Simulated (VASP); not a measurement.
Consider the following.

```xyz
3
Lattice="1.4977 -2.5940 0.0000 1.4977 2.5940 0.0000 0.0000 0.0000 3.2724" Properties=species:S:1:pos:R:3 pbc="T T T"
Al     0.0000     0.0000     3.2724
B      1.4977     0.8647     1.6362
B      1.4977    -0.8647     1.6362
```

Level of theory: PBE GGA with D3 dispersion (zero damping), VASP's PBE PAW potentials (set 64) (plane waves; VASP 6.6.1). Numerical set-up: 520 eV cut-off, 13×13×11 Γ-centred mesh, tetrahedra with Blöchl corrections, potentials Al B.

Question: Predict the energy per atom (σ→0), band gap (on the k-mesh) with the smallest direct gap where there is one.

Answer: 
| Quantity | Result |
|---|---|
| band gap (on the k-mesh) | none (metal, semimetal or under 0.01 eV) |
| energy per atom (σ→0) | -5.910 eV/atom |

The absolute energy has meaning only against runs of the same code, potentials and settings.

The compound is AlB2 in the AlB2 type structure. It was relaxed first. The electron count is odd and the run is not spin-polarised, which forces a metal.
